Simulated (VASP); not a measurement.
InSe (space group P-6m2): the band gap from VASP (plane waves, PAW) at several levels of theory. Gaps are without spin-orbit coupling. Each level names its cell: its own relaxed one, PBE's, or the starting one. A gap is the smallest over the k-mesh and a band path; hybrids may have named points in place of the path, and GW has the mesh alone.  Without a dispersion term in the relaxation, distances and binding between the weakly bound layers, chains or molecules are unreliable, and so is what depends on them. mBJ is a potential without an energy functional, so only the levels count. The two rows differ in cell as well as in level: PBE's cell has a = 4.09 Å and c = 18.24 Å, PBEsol's 4.01 Å and 16.80 Å, with the layers closer together. The difference between the gaps is thus not the effect of the functional alone.

| level | band gap (eV) |
|---|---|
| PBEsol (own cell) | 0.32 |
| mBJ (TB09) (PBE cell) | 1.52 |

The cell of the PBEsol (own cell) run:

```
InSe
1.0
    4.01225     0.00000     0.00000
   -2.00613     3.47471     0.00000
    0.00000     0.00000    16.80399
In Se
4 4
Direct
  0.00000   0.00000   0.58265
  0.00000   0.00000   0.41735
  0.33333   0.66667   0.91731
  0.33333   0.66667   0.08269
  0.66667   0.33333   0.84114
  0.66667   0.33333   0.15886
  0.33333   0.66667   0.65873
  0.33333   0.66667   0.34127
```

Only levels that ran to the end are used. Left out are those held back, those with too coarse a band path, GW runs whose mesh misses a band edge, hybrids' fits of cells that aren't cubic and levels without matching references; a question may draw on a part of the rest.

The structure comes from a computed database's InSe entry (P-6m2); how it stands against other phases isn't given here.
